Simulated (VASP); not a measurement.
Computed with AM05 GGA, VASP's PBE PAW potentials (set 64) (plane waves; VASP).

Input for VASP

INCAR:
```
! general
SYSTEM  = MoSe2
PREC    = Accurate
ENCUT   = 520
LREAL   = .FALSE.
LASPH   = .TRUE.

! electronic loop
EDIFF   = 1E-7
NELM    = 100
ALGO    = Normal
LMAXMIX = 4

! smearing
ISMEAR  = -5

! functional
GGA     = AM

! ions
ISIF    = 2

! output
LWAVE   = .FALSE.
LCHARG  = .TRUE.
LORBIT  = 11
NEDOS   = 601

! other
LEFG    = .TRUE.
```

POSCAR:
```
MoSe2
1
    1.6329617353    -2.8283731043     0.0000000000
    1.6329617353     2.8283731043    -0.0000000000
    0.0000000000    -0.0000000000    14.1805677094
Mo Se
2 4
Direct
  0.3333330000   0.6666670000   0.2500000000
  0.6666670000   0.3333330000   0.7500000000
  0.3333330000   0.6666670000   0.8672773476
  0.6666670000   0.3333330000   0.3672773476
  0.6666670000   0.3333330000   0.1327226524
  0.3333330000   0.6666670000   0.6327226524
```

**KPOINTS**
```
Automatic mesh
0
Gamma
9 9 2
0 0 0
```

POTCAR, in this order: Mo_sv Se (PBE.64 set). Program: vasp_std.

Output of the run:

File OUTCAR:
```
 ion  position               nearest neighbor table
   1  0.333  0.667  0.250-   4 2.51   5 2.51   4 2.51   5 2.51   4 2.51   5 2.51
   2  0.667  0.333  0.750-   3 2.51   6 2.51   3 2.51   6 2.51   3 2.51   6 2.51
   3  0.333  0.667  0.867-   2 2.51   2 2.51   2 2.51
   4  0.667  0.333  0.367-   1 2.51   1 2.51   1 2.51
   5  0.667  0.333  0.133-   1 2.51   1 2.51   1 2.51
   6  0.333  0.667  0.633-   2 2.51   2 2.51   2 2.51
  LATTYP: Found a hexagonal cell.
 ALAT       =     3.2659238274
 C/A-ratio  =     4.3419774799
 Subroutine PRICEL returns:
 Original cell was already a primitive cell.
 Subroutine GETGRP returns: Found 24 space group operations
The static configuration has the point symmetry D_3d.
 The point group associated with its full space group is D_6h.
The dynamic configuration has the point symmetry D_3d.
 Subroutine INISYM returns: Found 24 space group operations
 Subroutine IBZKPT returns following result:
 Found     24 irreducible k-points:

 Following reciprocal coordinates:
            Coordinates               Weight
  0.000000  0.000000  0.000000      1.000000
  0.111111  0.000000  0.000000      6.000000
  0.222222  0.000000  0.000000      6.000000
  0.333333 -0.000000  0.000000      6.000000
  0.444444  0.000000  0.000000      6.000000
  0.111111  0.111111  0.000000      6.000000
  0.222222  0.111111  0.000000     12.000000
  0.333333  0.111111  0.000000     12.000000
  0.444444  0.111111  0.000000      6.000000
  0.222222  0.222222  0.000000      6.000000
  0.333333  0.222222  0.000000     12.000000
  0.333333  0.333333  0.000000      2.000000
  0.000000  0.000000  0.500000      1.000000
  0.111111  0.000000  0.500000      6.000000
  0.222222  0.000000  0.500000      6.000000
  0.333333 -0.000000  0.500000      6.000000
  0.444444  0.000000  0.500000      6.000000
  0.111111  0.111111  0.500000      6.000000
  0.222222  0.111111  0.500000     12.000000
  0.333333  0.111111  0.500000     12.000000
  0.444444  0.111111  0.500000      6.000000
  0.222222  0.222222  0.500000      6.000000
  0.333333  0.222222  0.500000     12.000000
  0.333333  0.333333  0.500000      2.000000
   k-points           NKPTS =     24   k-points in BZ     NKDIM =     24   number of bands    NBANDS=     31
   number of dos      NEDOS =    601   number of ions     NIONS =      6
   total plane-waves  NPLWV =  62208
   dimension x,y,z NGX =    24 NGY =   24 NGZ =  108
   dimension x,y,z NGXF=    48 NGYF=   48 NGZF=  216
   ions per type =               2   4
   PREC   = accura    normal or accurate (medium, high low for compatibility)
   ISTART =      0    job   : 0-new  1-cont  2-samecut
   ICHARG =      2    charge: 1-file 2-atom 10-const
   ISPIN  =      1    spin polarized calculation?
   LNONCOLLINEAR =      F non collinear calculations
   LSORBIT =      F    spin-orbit coupling
   INIWAV =      1    electr: 0-lowe 1-rand  2-diag
   ENCUT  =  520.0 eV  38.22 Ry    6.18 a.u.   6.07  6.07 26.37*2*pi/ulx,y,z
   NELM   =    100;   NELMIN=  2; NELMDL= -5     # of ELM steps
   EDIFF  = 0.1E-06   stopping-criterion for ELM
   LREAL  =      F    real-space projection
   NLSPLINE    = F    spline interpolate recip. space projectors
   LMAXMIX     =    4 max onsite mixed and CHGCAR
   VOSKOWN=      0    Vosko Wilk Nusair interpolation
   EDIFFG = 0.1E-05   stopping-criterion for IOM
   NSW    =      0    number of steps for IOM
   NBLOCK =      1;   KBLOCK =      1    inner block; outer block
   IBRION =     -1    ionic relax: 0-MD 1-quasi-New 2-CG
   NFREE  =      0    steps in history (QN), initial steepest desc. (CG)
   ISIF   =      2    stress and relaxation
   ISYM   =      2    0-nonsym 1-usesym 2-fastsym
   TEIN   =    0.0    initial temperature
   TEBEG  =    0.0;   TEEND  =   0.0 temperature during run
...
```

**OSZICAR**
```
       N       E                     dE             d eps       ncg     rms          rms(c)
DAV:   1     0.437419970364E+03    0.43742E+03   -0.28843E+04  1696   0.154E+03
DAV:   2    -0.170158245490E+02   -0.45444E+03   -0.44407E+03  1843   0.376E+02
DAV:   3    -0.431950906535E+02   -0.26179E+02   -0.25969E+02  1909   0.757E+01
DAV:   4    -0.438058976697E+02   -0.61081E+00   -0.60774E+00  1824   0.111E+01
DAV:   5    -0.438218621010E+02   -0.15964E-01   -0.15956E-01  2016   0.158E+00    0.273E+01
DAV:   6    -0.424525920196E+02    0.13693E+01   -0.14939E+01  1686   0.202E+01    0.758E+00
DAV:   7    -0.421045340061E+02    0.34806E+00   -0.94686E+00  1644   0.138E+01    0.712E+00
DAV:   8    -0.417447888103E+02    0.35975E+00   -0.15467E+00  1859   0.645E+00    0.168E+00
DAV:   9    -0.417465651283E+02   -0.17763E-02   -0.14036E-01  1943   0.179E+00    0.977E-01
DAV:  10    -0.417428547798E+02    0.37103E-02   -0.30081E-02  1920   0.101E+00    0.128E-01
DAV:  11    -0.417432486129E+02   -0.39383E-03   -0.93568E-04  1820   0.175E-01    0.540E-02
DAV:  12    -0.417433503290E+02   -0.10172E-03   -0.40421E-04  1823   0.114E-01    0.206E-02
DAV:  13    -0.417434048479E+02   -0.54519E-04   -0.90470E-05  1789   0.450E-02    0.129E-02
DAV:  14    -0.417434113720E+02   -0.65241E-05   -0.20277E-05  1945   0.225E-02    0.405E-03
DAV:  15    -0.417434120787E+02   -0.70670E-06   -0.13873E-06  1613   0.538E-03    0.378E-03
DAV:  16    -0.417434122361E+02   -0.15732E-06   -0.57828E-07  1562   0.364E-03    0.723E-04
DAV:  17    -0.417434122418E+02   -0.57480E-08   -0.39887E-08  1207   0.104E-03
   1 F= -.41743412E+02 E0= -.41743412E+02  d E =0.000000E+00
```

File OUTCAR:
```
------------------------ aborting loop because EDIFF is reached ----------------------------------------
  FORCE on cell =-STRESS in cart. coord.  units (eV):
  Direction    XX          YY          ZZ          XY          YZ          ZX
  --------------------------------------------------------------------------------------
  Total        0.0329252      0.0329252      0.0347055      0.0000000      0.0000000      0.0000000
  in kB        0.4027190      0.4027191      0.4244952      0.0000000      0.0000000      0.0000000
  external PRESSURE =       0.4099778 kB  Pullay stress =       0.0000000 kB
  volume of cell :      130.99
      direct lattice vectors                 reciprocal lattice vectors
     1.632961735 -2.828373104  0.000000000     0.306192110 -0.176780072  0.000000000
     1.632961735  2.828373104  0.000000000     0.306192110  0.176780072  0.000000000
     0.000000000  0.000000000 14.180567709     0.000000000  0.000000000  0.070519038
  FREE ENERGIE OF THE ION-ELECTRON SYSTEM (eV)
  ---------------------------------------------------
  free  energy   TOTEN  =       -41.7434122418 eV

  energy  without entropy=      -41.7434122418  energy(sigma->0) =      -41.74341224

 total charge

# of ion       s       p       d       tot
------------------------------------------
    1        2.280   6.194   3.979  12.452
    2        2.280   6.194   3.979  12.452
    3        1.477   2.331   0.066   3.874
    4        1.477   2.331   0.066   3.874
    5        1.477   2.331   0.066   3.874
    6        1.477   2.331   0.066   3.874
--------------------------------------------------
tot         10.469  21.712   8.222  40.402

 Electric field gradients after diagonalization (V/A^2)
 (convention: |V_zz| > |V_xx| > |V_yy|)
----------------------------------------------------------------------
 ion       V_xx      V_yy      V_zz     asymmetry (V_yy - V_xx)/ V_zz
----------------------------------------------------------------------
   1      35.533    35.528   -71.060       0.000
   2      35.533    35.528   -71.060       0.000
   3      52.198    52.197  -104.395       0.000
   4      52.198    52.197  -104.395       0.000
   5      52.198    52.197  -104.395       0.000
   6      52.198    52.197  -104.395       0.000
```
(Selected blocks of OUTCAR.)

**OUTCAR**
```
 val. band max:        5.1588074571   @ k =   0.0000   0.0000   0.0000

 cond. band min:       6.5471525864   @ k =   0.2222   0.1111   0.0000


 Fermi energy:         5.2021256746

 k-point     1 :       0.0000    0.0000    0.0000
  band No.  band energies     occupation
      1     -55.5343      2.00000
      2     -55.5343      2.00000
      3     -29.7781      2.00000
      4     -29.7781      2.00000
      5     -29.5580      2.00000
      6     -29.5580      2.00000
      7     -29.5580      2.00000
      8     -29.5580      2.00000
      9      -9.3014      2.00000
     10      -9.2202      2.00000
     11      -8.2687      2.00000
     12      -8.1398      2.00000
     13      -0.7232      2.00000
     14      -0.2369      2.00000
     15       2.5396      2.00000
     16       2.9619      2.00000
     17       2.9619      2.00000
     18       2.9652      2.00000
     19       2.9652      2.00000
     20       3.9239      2.00000
     21       3.9889      2.00000
     22       3.9890      2.00000
     23       3.9991      2.00000
     24       3.9992      2.00000
     25       4.4424      2.00000
     26       5.1588      2.00000
     27       8.0985      0.00000
     28       8.0986      0.00000
     29       8.1168      0.00000
     30       8.1170      0.00000
     31       8.3481      0.00000

 k-point     2 :       0.1111    0.0000    0.0000
  band No.  band energies     occupation
      1     -55.5311      2.00000
      2     -55.5311      2.00000
      3     -29.7708      2.00000
      4     -29.7708      2.00000
      5     -29.5927      2.00000
      6     -29.5927      2.00000
      7     -29.5659      2.00000
      8     -29.5659      2.00000
      9      -9.1243      2.00000
     10      -9.0441      2.00000
     11      -8.1697      2.00000
     12      -8.0469      2.00000
     13      -0.5098      2.00000
     14      -0.0257      2.00000
     15       2.2771      2.00000
     16       2.5209      2.00000
     17       2.5300      2.00000
...
```

Without a dispersion term in the relaxation, distances and binding between the weakly bound layers, chains or molecules are unreliable, and so is what depends on them.

The compound is MoSe2 in the 2H layered structure. It was relaxed first, which changed the volume by +8 %.
